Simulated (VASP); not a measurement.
All values below come from PBE GGA, VASP's PBE PAW potentials (set 64) (plane waves; VASP).

The input files of a VASP run:

POSCAR:
```
HfN(100) slab
1
    3.2062957371     0.0000000000     0.0000000000
    0.0000000000     3.2062957371     0.0000000000
    0.0000000000     0.0000000000    24.1165153908
Hf N
4 4
Direct
  0.0000000000   0.5000000000   0.3632169291
  0.5000000000   0.0000000000   0.4540941461
  0.0000000000   0.5000000000   0.5459058539
  0.5000000000   0.0000000000   0.6367830709
  0.0000000000   0.5000000000   0.4516043602
  0.5000000000   0.0000000000   0.3568358017
  0.0000000000   0.5000000000   0.6431641983
  0.5000000000   0.0000000000   0.5483956398
```

**INCAR**
```
SYSTEM = HfN(100) slab
PREC = Normal
ENCUT = 450
EDIFF = 1E-6
NELM = 100
ALGO = Normal
LREAL = .FALSE.
LASPH = .TRUE.
ISMEAR = 1
SIGMA = 0.1
GGA = PE
LMAXMIX = 6
LWAVE = .FALSE.
LCHARG = .FALSE.
NELMIN = 4
LDIPOL = .TRUE.
IDIPOL = 3
DIPOL = 0.5 0.5 0.5
LVHAR = .TRUE.
LORBIT = 11
```

**KPOINTS**
```
kpoints
0
gamma
9 9 1
0 0 0
```

POTCAR, in this order: Hf_pv N (PBE.64 set). Program: vasp_std. Read from the step before: WAVECAR.

Problem. What will the output report for the number of irreducible k-points (NKPTS), largest plane-wave count, number of space-group operations, FFT grid (NGX, NGY, NGZ)?

Solution. 
The number of irreducible k-points (NKPTS) is 15 and the largest plane-wave count is 5419. The number of space-group operations comes out as 16 and the FFT grid (NGX, NGY, NGZ) is 18 × 18 × 126.

The cell is a thin slab with vacuum, built from HfN (rock salt): (100) face.
